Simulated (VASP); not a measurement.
VASP runs on TaAs (space group I4_1md) share one base input (LDA (Ceperley-Alder, Perdew-Zunger), plane waves, VASP's LDA PAW potentials (set 64)) and change the settings named in each case.

File KPOINTS:
```
Automatic mesh
0
Gamma
 11 11 11
0.5 0.5 0.5
```

### INCAR
```
ALGO  =  Normal
EDIFF  =  1E-6
ENCUT  =  300
ISIF  =  2
ISMEAR  =  -1
LASPH  =  .TRUE.
LCHARG  =  .FALSE.
LMAXMIX  =  6
LREAL  =  .FALSE.
LWAVE  =  .FALSE.
NELM  =  100
PREC  =  Accurate
SIGMA  =  0.136
SYSTEM  =  TaAs
```

**POSCAR**
```
TaAs
1
   -1.7562510000     1.7562510000     5.9852990000
    1.7562510000    -1.7562510000     5.9852990000
    1.7562510000     1.7562510000    -5.9852990000
Ta As
2 2
Direct
  0.4999700000   0.9999700000   0.5000000000
  0.7499700000   0.7499700000   0.0000000000
  0.0826300000   0.5826300000   0.5000000000
  0.3326300000   0.3326300000   0.0000000000
```

POTCAR, in this order: Ta_pv As (LDA.64 set). Program: vasp_std.

| change | E(σ→0) (eV/atom) | pressure (GPa) | largest force (eV/Å) | −TS (eV) |
|---|---|---|---|---|
| base run | -9.6475 | -15.65 | 0.008 | -0.0549 |
| EDIFF = 1E-09, ENCUT = 420, KPOINTS 15×15×15 Γ-centred mesh shifted by (0.5, 0.5, 0.5) | -9.6488 | -15.42 | 0.008 | -0.0534 |
| ENCUT = 180, KPOINTS 6×6×6 Γ-centred mesh shifted by (0.5, 0.5, 0.5) | -9.6503 | -22.47 | 0.013 | -0.0653 |
| EDIFF = 1E-03, ENCUT = 180, ISMEAR = 1, SIGMA = 0.2, KPOINTS 1×1×1 Γ-centred mesh shifted by (0.5, 0.5, 0.5) | -8.2669 | -14.56 | 2.655 | 0.0232 |
| EDIFF = 1E-04, ENCUT = 150, GGA = PS, ISMEAR = 0, SIGMA = 0.2, KPOINTS 8×8×8 Γ-centred mesh shifted by (0.5, 0.5, 0.5), POTCAR Ta_pv As (PBE.64 set) | -9.4569 | -40.38 | 0.008 | -0.0161 |
| ENCUT = 240, KPOINTS 6×6×6 Γ-centred mesh shifted by (0.5, 0.5, 0.5) | -9.6417 | -15.66 | 0.010 | -0.0656 |
 Energies of different potentials or functionals have different zeros.  Unless said otherwise, spin-orbit coupling is left out, though it shifts the bands of the heavy elements here. At 150 and 180 eV the pressures carry a large Pulay error; at 300 eV little of it is left. The 1×1×1 mesh is far too coarse for this metal, and its energy and force are artefacts of that.

Left out are runs that ran out of time, are held back, or changed the cell or the kind of run, fixed moments of cells without a moment, rows past the twelfth, gaps on odd meshes, pressures of charged cells and columns that move by less than the noise.

The structure comes from a computed database's TaAs entry; how it stands against other phases isn't given here. The cell was not relaxed at this level, its lattice was scaled by up to 2.5 %.
